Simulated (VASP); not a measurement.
Here is the system:

```
Mo
1.0
   -1.55719     1.55719     1.55719
    1.55719    -1.55719     1.55719
    1.55719     1.55719    -1.55719
Mo
1
Direct
  0.00000   0.00000   0.00000
```

All values below come from LDA (Ceperley-Alder, Perdew-Zunger), VASP's LDA PAW potentials (set 64) (plane waves; VASP). Run with 480 eV cut-off, 20×20×20 Γ-centred mesh, first-order Methfessel-Paxton smearing of 0.10 eV, potentials Mo_sv.

Stress in GPa, positive for a compressed cell; the cube axes lie along x, y and z, and the ions stay on their sites.

| strain | σxx | σyy | σzz |
|---|---|---|---|
| none | 0.47 | 0.47 | 0.47 |
| εzz = +0.5 % | -0.46 | -0.46 | -2.00 |
| εzz = -0.5 % | 1.42 | 1.42 | 3.03 |
| εzz = +1.0 % | -1.37 | -1.37 | -4.38 |
| εzz = -1.0 % | 2.39 | 2.39 | 5.68 |
| εzz = +1.5 % | -2.25 | -2.25 | -6.71 |
| εzz = -1.5 % | 3.38 | 3.38 | 8.42 |
| εzz = +2.0 % | -3.10 | -3.10 | -8.98 |
| εzz = -2.0 % | 4.39 | 4.39 | 11.22 |

### Question
Fit C11 and C12 to these rows, and predict the stress for εzz = +3.0 %.

### Answer
Least squares on Δσ_i = −C11 ε_i − C12 (ε_j + ε_k) over all components shown gives C11 = 504 GPa and C12 = 188 GPa, and so σxx, σyy, σzz = -5.16, -5.16, -14.66 GPa. The run gave -4.70, -4.70, -13.39 GPa; the difference holds the non-linear terms and numerical noise.

Left out are shears, moved atoms, failed runs and, from the fit, strains over 2.5 %.

The compound is Mo in the bcc structure.
